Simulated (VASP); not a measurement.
Computed with PBE GGA, VASP's PBE PAW potentials (set 64) (plane waves; VASP 6.6.1).

VASP ran on this input.

File POSCAR:
```
CaF2(110) slab
30.7803750
  0.1268198321   0.0000000000   0.0000000000
  0.0000000000   0.1793503277   0.0000000000
  0.0000000000   0.0000000000   1.0000000089
Ca F
8 16
Cart
  0.0000000000   0.0000000000   0.2834057057
  0.0634099161   0.0896751639   0.3379439860
  0.0000000000   0.0000000000   0.4058988786
  0.0634099161   0.0896751639   0.4674887872
  0.0000000000   0.0000000000   0.5325112218
  0.0634099161   0.0896751639   0.5941011303
  0.0000000000   0.0000000000   0.6620560229
  0.0634099161   0.0896751639   0.7165943032
  0.0634099161   0.0425190715   0.2774156083
  0.0000000000   0.0451114872   0.3417344815
  0.0000000000   0.1342388405   0.3417344815
  0.0634099161   0.1368312562   0.2774156083
  0.0634099161   0.0449043929   0.4043595646
  0.0000000000   0.0448424112   0.4684720610
  0.0000000000   0.1345079165   0.4684720610
  0.0634099161   0.1344459348   0.4043595646
  0.0634099161   0.0448327527   0.5315279480
  0.0000000000   0.0447707710   0.5956404443
  0.0000000000   0.1345795567   0.5956404443
  0.0634099161   0.1345175751   0.5315279480
  0.0634099161   0.0445636766   0.6582655275
  0.0000000000   0.0471560924   0.7225844007
  0.0000000000   0.1321942353   0.7225844007
  0.0634099161   0.1347866511   0.6582655275
```

### KPOINTS
```
Automatic
0
gamma
  5 4 1
0 0 0
```

INCAR:
```
! general
SYSTEM=CaF2(110) slab
PREC  =Normal
ENCUT =450
LREAL =Auto   ! projection in real space or not
LASPH =.TRUE.

! electronic loop
EDIFF =1E-6   ! SCF stop (eV)
NELM  =100   ! most electronic steps
NELMIN=4
ALGO  =Normal   ! blocked Davidson

! smearing
ISMEAR=0   ! Gaussian
SIGMA =0.05

! functional
GGA   =PE   ! PBE

! output
LWAVE =.FALSE.
LCHARG=.FALSE.
LORBIT=11
LVHAR =.TRUE.

! other
LDIPOL=.TRUE.
IDIPOL=3
DIPOL =0.5 0.5 0.5
```

POTCAR, in this order: Ca_sv F (PBE.64 set). Program: vasp_std. Read from the step before: WAVECAR.

The resulting files:

OUTCAR:
```
 ion  position               nearest neighbor table
   1  0.000  0.000  0.283-  10 2.27  11 2.27   9 2.36  12 2.36   9 2.36  12 2.36
   2  0.500  0.500  0.338-   9 2.36  12 2.36  11 2.39  10 2.39  10 2.39  11 2.39  13 2.47  16 2.47
  LATTYP: Found a simple orthorhombic cell.
 ALAT       =     3.9035619896
 B/A-ratio  =     1.4142135716
 C/A-ratio  =     7.8852021199
 Subroutine PRICEL returns:
 Original cell was already a primitive cell.
 Subroutine GETGRP returns: Found  8 space group operations
The static configuration has the point symmetry C_2v.
 The point group associated with its full space group is D_2h.
The dynamic configuration has the point symmetry C_2v.
 Subroutine INISYM returns: Found  8 space group operations
 Subroutine IBZKPT returns following result:
 Found      9 irreducible k-points:

 Following reciprocal coordinates:
            Coordinates               Weight
  0.000000  0.000000  0.000000      1.000000
  0.200000  0.000000  0.000000      2.000000
  0.400000  0.000000  0.000000      2.000000
  0.000000  0.250000  0.000000      2.000000
  0.200000  0.250000  0.000000      4.000000
  0.400000  0.250000  0.000000      4.000000
  0.000000  0.500000  0.000000      1.000000
  0.200000  0.500000  0.000000      2.000000
  0.400000  0.500000  0.000000      2.000000
   k-points           NKPTS =      9   k-points in BZ     NKDIM =      9   number of bands    NBANDS=    115
   number of dos      NEDOS =    301   number of ions     NIONS =     24
   total plane-waves  NPLWV =  96000
   dimension x,y,z NGX =    20 NGY =   30 NGZ =  160
   dimension x,y,z NGXF=    40 NGYF=   60 NGZF=  320
   ions per type =               8  16
   PREC   = normal    normal or accurate (medium, high low for compatibility)
   ISTART =      1    job   : 0-new  1-cont  2-samecut
   ICHARG =      0    charge: 1-file 2-atom 10-const
   ISPIN  =      1    spin polarized calculation?
   LNONCOLLINEAR =      F non collinear calculations
   LSORBIT =      F    spin-orbit coupling
...
```

**OSZICAR**
```
       N       E                     dE             d eps       ncg     rms          rms(c)
DAV:   1    -0.137220770754E+03   -0.13722E+03   -0.57769E-05  3316   0.124E-01    0.681E-03
DAV:   2    -0.137220772795E+03   -0.20404E-05   -0.44257E-05  2417   0.235E-02    0.838E-03
DAV:   3    -0.137220772098E+03    0.69726E-06   -0.42952E-06  2164   0.835E-03    0.556E-03
DAV:   4    -0.137220770613E+03    0.14846E-05   -0.69135E-07  1484   0.128E-02    0.429E-03
DAV:   5    -0.137220768686E+03    0.19271E-05   -0.62760E-06  2225   0.277E-02    0.205E-03
DAV:   6    -0.137220769097E+03   -0.41160E-06   -0.50578E-06  2132   0.822E-03
   1 F= -.13722077E+03 E0= -.13722077E+03  d E =-.282772E-16
```

File OUTCAR:
```
------------------------ aborting loop because EDIFF is reached ----------------------------------------
  FORCE on cell =-STRESS in cart. coord.  units (eV):
  Direction    XX          YY          ZZ          XY          YZ          ZX
  --------------------------------------------------------------------------------------
  Total       -9.8277871     -3.5350839     -5.2864306      0.0000000      0.0000000      0.0000000
  in kB      -23.7386080     -8.5388471    -12.7691517      0.0000000      0.0000000      0.0000000
  external PRESSURE =     -15.0155356 kB  Pullay stress =       0.0000000 kB
  volume of cell :      663.30
      direct lattice vectors                 reciprocal lattice vectors
     3.903561990  0.000000000  0.000000000     0.256176283  0.000000000  0.000000000
     0.000000000  5.520470343  0.000000000     0.000000000  0.181143986  0.000000000
     0.000000000  0.000000000 30.780375275     0.000000000  0.000000000  0.032488233
 POSITION                                       TOTAL-FORCE (eV/Angst)
 -----------------------------------------------------------------------------------
      0.00000      0.00000      8.72333         0.000000      0.000000     -0.005530
      1.95178      2.76024     10.40204         0.000000      0.000000      0.022539
      0.00000      0.00000     12.49372         0.000000      0.000000      0.009585
      1.95178      2.76024     14.38948         0.000000      0.000000      0.011697
      0.00000      0.00000     16.39090         0.000000      0.000000     -0.011697
      1.95178      2.76024     18.28666         0.000000      0.000000     -0.009585
      0.00000      0.00000     20.37833         0.000000      0.000000     -0.022539
      1.95178      2.76024     22.05704         0.000000      0.000000      0.005530
      1.95178      1.30875      8.53896         0.000000     -0.004992      0.016992
      0.00000      1.38855     10.51872         0.000000     -0.015386      0.017903
      0.00000      4.13192     10.51872         0.000000      0.015386      0.017903
      1.95178      4.21172      8.53896        -0.000000      0.004992      0.016992
      1.95178      1.38217     12.44634         0.000000     -0.013871     -0.012123
      0.00000      1.38027     14.41975         0.000000     -0.006636     -0.010166
      0.00000      4.14020     14.41975         0.000000      0.006636     -0.010166
      1.95178      4.13830     12.44634         0.000000      0.013871     -0.012123
      1.95178      1.37997     16.36063         0.000000      0.006636      0.010166
      0.00000      1.37806     18.33404        -0.000000      0.013871      0.012123
      0.00000      4.14241     18.33404         0.000000     -0.013871      0.012123
      1.95178      4.14050     16.36063         0.000000     -0.006636      0.010166
      1.95178      1.37169     20.26166         0.000000      0.015386     -0.017903
      0.00000      1.45148     22.24142         0.000000      0.004992     -0.016992
      0.00000      4.06899     22.24142         0.000000     -0.004992     -0.016992
      1.95178      4.14878     20.26166         0.000000     -0.015386     -0.017903
 -----------------------------------------------------------------------------------
    total drift:                                0.000000      0.000000      0.000000
  FREE ENERGIE OF THE ION-ELECTRON SYSTEM (eV)
  ---------------------------------------------------
  free  energy   TOTEN  =      -137.2207690974 eV

  energy  without entropy=     -137.2207690974  energy(sigma->0) =     -137.22076910

 total charge

# of ion       s       p       d       tot
------------------------------------------
    1        2.020   5.860   0.220   8.101
    2        2.018   5.863   0.199   8.081
    3        2.019   5.865   0.202   8.086
    4        2.018   5.865   0.201   8.084
    5        2.018   5.865   0.201   8.084
    6        2.019   5.865   0.202   8.086
    7        2.018   5.863   0.199   8.081
    8        2.020   5.860   0.220   8.101
    9        1.746   4.369   0.000   6.115
   10        1.747   4.393   0.000   6.140
   11        1.747   4.393   0.000   6.140
   12        1.746   4.369   0.000   6.115
   13        1.746   4.385   0.000   6.132
   14        1.747   4.389   0.000   6.135
   15        1.747   4.389   0.000   6.135
   16        1.746   4.385   0.000   6.132
   17        1.747   4.389   0.000   6.135
   18        1.746   4.385   0.000   6.132
   19        1.746   4.385   0.000   6.132
   20        1.747   4.389   0.000   6.135
   21        1.747   4.393   0.000   6.140
   22        1.746   4.369   0.000   6.115
   23        1.746   4.369   0.000   6.115
   24        1.747   4.393   0.000   6.140
--------------------------------------------------
tot         44.096 117.051   1.646 162.793
```
(Selected blocks of OUTCAR.)

At this cut-off the stress carries a Pulay error, which pulls relaxed volumes low.

The cell is a thin slab with vacuum, built from CaF2 (fluorite): (110) face.
